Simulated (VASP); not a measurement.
A convergence study with VASP on ZnSe (zinc blende): one setting is varied, all else stays as given below, so the limit is that of these other settings.

```
CELL_PARAMETERS angstrom
      0.00000     2.83500     2.83500
      2.83500     0.00000     2.83500
      2.83500     2.83500     0.00000
ATOMIC_POSITIONS crystal
  Zn 0.00000 0.00000 0.00000
  Se 0.25000 0.25000 0.25000
```

These are LDA (Ceperley-Alder, Perdew-Zunger), VASP's LDA PAW potentials (set 64) (plane waves; VASP) values and carry that method's errors. The tightest run used: 600 eV cut-off, 7×7×7 Γ-centred mesh, Gaussian smearing of 0.010 eV, potentials Zn Se.

Problem. The settings run are ENCUT = 200; ENCUT = 300; ENCUT = 400; ENCUT = 500; ENCUT = 600. From which on does the highest Γ mode stay within 5 cm⁻¹ of the tightest run?

Solution. From ENCUT = 300 on: it is off by 0.7 there and by no more than 5 in any finer run, while ENCUT = 200 is off by 6.9.
| setting | mean ε∞ | highest Γ mode (cm⁻¹) | plane waves | difference judged (cm⁻¹) |
|---|---|---|---|---|
| ENCUT = 200 | 9.15 | 206.6 | 302 | 6.9 |
| ENCUT = 300 | 9.35 | 199.0 | 548 | 0.7 |
| ENCUT = 400 | 9.33 | 200.5 | 869 | 0.8 |
| ENCUT = 500 | 9.32 | 201.0 | 1173 | 1.4 |
| ENCUT = 600 | 9.32 | 199.7 | 1536 | 0.0 |

Left out are rungs that failed or repeat a setting and relaxations that didn't move; long series are thinned to 24 rows.

The compound is ZnSe in the zinc blende structure. The cell was not relaxed at this level. The ε∞ column is settled in the cut-off but not in the k-mesh: a 7×7×7 Γ-centred mesh gives too much weight to Γ, where the direct gap is smallest, so these ε∞ are well above the LDA value of a dense mesh. The Γ modes are without LO–TO splitting, so the highest one is the transverse optical mode; the longitudinal one lies higher.
